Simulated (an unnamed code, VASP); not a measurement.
# ZnSe: VASP beside the unnamed code, part 2 of 2

One calculation is typed for both programs; each brings its own data sets. How far apart do they land? The cell is generated by rule, not measured, and may not be a known phase. Of the first pair: The structure shown is the start of the unnamed-code relaxation below; VASP solves that cell, so the two are compared at the walk's first step.

VASP 6.6.1 and the unnamed code.

So far: Starting point; the unnamed code: relaxation, r2SCAN; VASP: single point, r2SCAN, start cell, pair 1.

## 3. VASP: single point, r2SCAN, start cell, pair 1 (continued)

Level of this step: r2SCAN; plane waves and PAW (Zn, Se); invented cell (VASP).

Numbers of over 12 decimals in the logs are rounded to 6 here.

From OUTCAR (step 3):

```text
ion  position               nearest neighbor table
   1  0.000  0.000  0.000-   4 2.42   6 2.56   6 2.56   6 2.56
   2  0.333  0.667  0.333-   5 2.42   4 2.56   4 2.56   4 2.56
   3  0.667  0.333  0.667-   6 2.42   5 2.56   5 2.56   5 2.56
   4  0.000  0.000  0.250-   1 2.42   2 2.56   2 2.56   2 2.56
   5  0.333  0.667  0.583-   2 2.42   3 2.56   3 2.56   3 2.56
   6  0.667  0.333  0.917-   3 2.42   1 2.56   1 2.56   1 2.56

  LATTYP: Found a hexagonal cell.
 ALAT       =     4.2000000000
 C/A-ratio  =     2.3094885714

 Subroutine GETGRP returns: Found  6 space group operations
 (whereof  6 operations were pure point group operations)

The static configuration has the point symmetry C_3v.

 Found     24 irreducible k-points:

   k-points           NKPTS =     24   k-points in BZ     NKDIM =     24   number of bands    NBANDS=     33

   dimension x,y,z NGX =    30 NGY =   30 NGZ =   70
   dimension x,y,z NGXF=    60 NGYF=   60 NGZF=  140

   ENCUT  =  440.0 eV  32.34 Ry    5.69 a.u.   7.18  7.18 16.59*2*pi/ulx,y,z

   NELECT =      54.0000    total number of electrons

 k-points in reciprocal lattice and weights: Automatic mesh
   0.00000000  0.00000000  0.00000000       0.007
   0.16666667 -0.00000000  0.00000000       0.042
   0.33333333 -0.00000000  0.00000000       0.042
   0.50000000 -0.00000000  0.00000000       0.021
   0.16666667  0.16666667  0.00000000       0.042
   0.33333333  0.16666667  0.00000000       0.083
   0.33333333  0.33333333  0.00000000       0.014
   0.00000000  0.00000000  0.25000000       0.014
   0.16666667 -0.00000000  0.25000000       0.042
[...]
0.33333333  0.16666667  0.50000000       0.083
   0.33333333  0.33333333  0.50000000       0.014

 average (electrostatic) potential at core
       1 -43.1904       2 -43.1903       3 -43.1909       4 -60.9197       5 -60.9197
       6 -60.9197

 E-fermi :   1.4238

 k-point     1 :       0.0000    0.0000    0.0000
  band No.  band energies     occupation
    ...
     23      -0.1437      2.00000
     24      -0.1437      2.00000
     25       0.5796      2.00000
     26       0.5796      2.00000
     27       0.7066      2.00000
     28       2.1410      0.00000
     29       3.3953      0.00000
     30       3.3956      0.00000
     31       6.7213      0.00000
     32       6.7213      0.00000
    ...

 k-point     2 :       0.1667   -0.0000    0.0000
  band No.  band energies     occupation
    ...
     23      -0.6937      2.00000
     24      -0.6536      2.00000
     25      -0.1139      2.00000
     26       0.2908      2.00000
     27       0.4529      2.00000
     28       3.4607      0.00000
     29       4.3127      0.00000
     30       4.3989      0.00000
     31       6.4340      0.00000
     32       6.6112      0.00000
    ...

 k-point     3 :       0.3333   -0.0000    0.0000
  band No.  band energies     occupation
    ...
     23      -1.2333      2.00000
     24      -1.1709      2.00000
     25      -0.3799      2.00000
     26      -0.2363      2.00000
     27      -0.2138      2.00000
     28       4.3104      0.00000
     29       4.3339      0.00000
     30       4.8912      0.00000
     31       5.2517      0.00000
     32       7.1488      0.00000
    ...

  Total       -5.6743715     -5.6743724     -0.5308628     -0.0000000      0.0000000      0.0000000
  in kB      -61.3527438    -61.3527540     -5.7398234     -0.0000000      0.0000000      0.0000000
  external PRESSURE =     -42.8151070 kB  Pullay stress =       0.0000000 kB

  energy-cutoff  :      440.00
  volume of cell :      148.18
      direct lattice vectors                 reciprocal lattice vectors
     4.200000000  0.000000000  0.000000000     0.238095238  0.137464338  0.000000000
    -2.100000000  3.637307000  0.000000000     0.000000000  0.274928677  0.000000000
     0.000000000  0.000000000  9.699852000     0.000000000  0.000000000  0.103094356

 POSITION                                       TOTAL-FORCE (eV/Angst)
 -----------------------------------------------------------------------------------
      0.00000      0.00000      0.00000         0.000000      0.000000     -0.270923
     -0.00000      2.42487      3.23328         0.000000      0.000000     -0.270923
      2.10000      1.21244      6.46657         0.000000      0.000000     -0.270923
      0.00000      0.00000      2.42496        -0.000000     -0.000000      0.270923
     -0.00000      2.42487      5.65825        -0.000000     -0.000000      0.270923
      2.10000      1.21244      8.89153        -0.000000     -0.000000      0.270923
 -----------------------------------------------------------------------------------
    total drift:                               -0.000001     -0.000016      0.000718

  FREE ENERGIE OF THE ION-ELECTRON SYSTEM (eV)
  ---------------------------------------------------
  free  energy   TOTEN  =       -74.4405438893 eV

  energy  without entropy=      -74.4405438893  energy(sigma->0) =      -74.44054389

 total charge
# of ion       s       p       d       tot
------------------------------------------
    1        0.494   0.385   9.798  10.677
    2        0.494   0.385   9.798  10.677
    3        0.494   0.385   9.798  10.677
    4        1.434   2.440   0.024   3.898
    5        1.434   2.440   0.024   3.898
    6        1.434   2.440   0.024   3.898
--------------------------------------------------
tot          5.785   8.474  29.466  43.726

[... 3 further parts left out ...]
```

The run ends at a pressure of -4.28 GPa, with forces up to 0.27 eV/Å.

## 4. Side by side

Known differences besides the potentials themselves: VASP keeps PBE cores, the unnamed code makes them for the functional; fixed occupations in the unnamed code, narrow Gaussian smearing in VASP; the data sets hold 84 valence electrons in the unnamed code (on its default PAW (the set named soft_2) files) and 54 in VASP; the cutoff is 500 eV in the unnamed code and 440 eV in VASP. Total energies have different zeros and are not compared.

Forces (eV/Å; atoms numbered as in POSCAR):

```csv
atom,"unnamed code x, y, z","VASP x, y, z"
Zn1,"0.000, 0.000, -0.269","0.000, 0.000, -0.271"
Zn2,"0.000, 0.000, -0.269","0.000, 0.000, -0.271"
Zn3,"0.000, 0.000, -0.269","0.000, 0.000, -0.271"
Se4,"0.000, 0.000, 0.269","0.000, 0.000, 0.271"
Se5,"0.000, 0.000, 0.269","0.000, 0.000, 0.271"
Se6,"0.000, 0.000, 0.269","0.000, 0.000, 0.271"
```

The forces differ by 1.1 meV/Å r.m.s., which is 0.7 % of the r.m.s. force of 0.156 eV/Å (both taken over all components).

## 5. The unnamed code: relaxation, r2SCAN

This run makes the geometry at which the two programs are then compared. The cell compared in this pair holds 145.68 Å³, against 148.18 Å³ for the pair before.

The structure compared here is the end of the unnamed-code relaxation.

This is the run of step 2 again, met here at its other cell.

## 6. VASP: single point, r2SCAN, cell relaxed in part, pair 2

The same cell, functional and mesh now go to VASP, with its own data sets.

File INCAR:

```
SYSTEM = ZnSe
PREC = Accurate
ENCUT = 550
EDIFF = 1E-06
NELM = 120
ISMEAR = 0
SIGMA = 0.01
LREAL = .FALSE.
ALGO = Normal
METAGGA = R2SCAN
LASPH = .TRUE.
NBANDS = 33
LORBIT = 11
LWAVE = .FALSE.
LCHARG = .FALSE.
ISIF = 2
GGA_COMPAT = .FALSE.
EFERMI = MIDGAP
LMIXTAU = .TRUE.
KPAR = 2
```

File POSCAR:

```
ZnSe
1.0
    4.2000000000      0.0000000000      0.0000000000
   -2.1000000000      3.6373066959      0.0000000000
    0.0000000000      0.0000000000      9.5360959160
Zn Se
3 3
Direct
    0.0000000000      0.0000000000      0.9962515202
    0.3333333333      0.6666666667      0.3295848535
    0.6666666667      0.3333333333      0.6629181869
    0.0000000000      0.0000000000      0.2537484798
    0.3333333333      0.6666666667      0.5870818131
    0.6666666667      0.3333333333      0.9204151465
```

File KPOINTS:

```
Automatic mesh
0
Gamma
6 6 4
0 0 0
```

PAW data sets: Zn and Se (PBE family, release 64).

Run with:

```sh
mpirun -np 2 vasp_std
```

Log:

```text
[banner, memory and clock lines left out]
running    2 mpi-ranks, on    1 nodes
[...]
[... a notice as in an earlier step ...]

 LDA part: xc-table for (None), standard interpolation
 POSCAR, INCAR and KPOINTS ok, starting setup
[...]
entering main loop
       N       E                     dE             d eps       ncg     rms          rms(c)
DAV:   1     0.334956793798E+03    0.33496E+03   -0.26699E+04  1584   0.196E+03
DAV:   2    -0.382520127723E+02   -0.37321E+03   -0.36440E+03  1624   0.414E+02
DAV:   3    -0.817785915596E+02   -0.43527E+02   -0.43218E+02  1875   0.136E+02
DAV:   4    -0.829541498151E+02   -0.11756E+01   -0.11732E+01  1761   0.221E+01
[...]
DAV:  25    -0.744821496543E+02    0.35058E-05   -0.25738E-06  1361   0.171E-02    0.204E-02
DAV:  26    -0.744821530979E+02   -0.34436E-05   -0.43470E-06  1256   0.259E-02    0.141E-02
DAV:  27    -0.744821536181E+02   -0.52015E-06   -0.88876E-06  1854   0.183E-02
   1 F= -.74482154E+02 E0= -.74482154E+02  d E =0.000000E+00
```

Parts of OUTCAR (step 6):

```text
  Total       -4.9553493     -4.9553493      0.0478472      0.0000000      0.0000000      0.0000000
  in kB      -54.4985607    -54.4985607      0.5262196      0.0000000      0.0000000      0.0000000
  external PRESSURE =     -36.1569673 kB  Pullay stress =       0.0000000 kB

 POSITION                                       TOTAL-FORCE (eV/Angst)
 -----------------------------------------------------------------------------------
      0.00000      0.00000      9.50035        -0.000000     -0.000000     -0.001718
     -0.00000      2.42487      3.14295        -0.000000      0.000000     -0.001718
      2.10000      1.21244      6.32165        -0.000000     -0.000000     -0.001718
      0.00000      0.00000      2.41977         0.000000      0.000000      0.001718
     -0.00000      2.42487      5.59847        -0.000000     -0.000000      0.001718
      2.10000      1.21244      8.77717         0.000000      0.000000      0.001718
 -----------------------------------------------------------------------------------
    total drift:                               -0.000001     -0.000001     -0.003339

  FREE ENERGIE OF THE ION-ELECTRON SYSTEM (eV)
  ---------------------------------------------------
  free  energy   TOTEN  =       -74.4821536181 eV

  energy  without entropy=      -74.4821536181  energy(sigma->0) =      -74.48215362

[... 1 part as in an earlier step ...]

[... 2 further parts left out ...]
[key lines of the parts left out:]
E-fermi :   1.6288
```

The run ends at a pressure of -3.62 GPa, with forces up to 0.0017 eV/Å.

## 7. Differences

What differs besides the data sets and the points named for the pairs above, as far as they apply: the data sets hold 84 valence electrons in the unnamed code (on its default PAW (the set named soft_2) files) and 54 in VASP; the cutoff is 500 eV in the unnamed code and 550 eV in VASP; the unnamed code's pressure holds a Pulay correction, VASP's none. Total energies have different zeros and are not compared.

The two programs side by side:

```csv
quantity,unnamed code,VASP,difference
pressure (GPa),-3.65,-3.62,-0.03
gap on the k mesh (eV),1.353,1.350,+0.003
```

A gap on the mesh is an upper bound, since the band edges may lie between its points.

## 8. Outcome

```
r.m.s. force difference (single point, r2SCAN, start cell, pair 1)                   : 1.1 meV/Å
difference in gap on the k mesh (single point, r2SCAN, cell relaxed in part, pair 2) : 0.0031 eV
```

What this shows: The r.m.s. force difference is 1.1 meV/Å (single point, r2SCAN, start cell, pair 1), within the 12 meV/Å picked in this series as the mark of a large difference. The data sets hold unlike numbers of valence electrons (84 in the unnamed code and 54 in VASP), so part of the differences may come from the potentials. How closely two codes agree says nothing of how well the functional describes the real material.

[Lines on the potential files, build, host, timing and source positions are cut from VASP's logs without a mark.]

[Logs are printed without paths, hosts, clocks, repeated set-up lines and the standing remarks that a program may print on its own settings, such as how far it seeks lower states.]

[Hosts, paths, dates, database ids (printed as entryN), source tags and the programs' standing remarks are cut or masked in the printed files.]

[VASP runs that did not converge can be left out without a line of their own.]
